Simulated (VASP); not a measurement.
A 63-atom supercell of GaP (zinc blende) holds Ga vacancy in charge state +0. It is relaxed twice, with the total moment held at 1 and at 3 μB. Method: PBE GGA, VASP's PBE PAW potentials (set 64) (plane waves; VASP 6.6.1). Numerical set-up: PREC = Normal, LREAL = Auto, ISYM = 0, EDIFF = 1E-5, 400 eV cut-off, 1×1×1 Γ-centred mesh, Gaussian smearing of 0.050 eV, potentials Ga P.

The supercell is sampled at Γ alone, which is coarse: total energies, pressure and levels can be off, energies of defects by several tenths of an eV.

Which spin state lies lower, and by how much?

The state with 3 μB lies lower, by 0.07 eV.

The cell is a supercell with a defect, built from GaP (zinc blende).
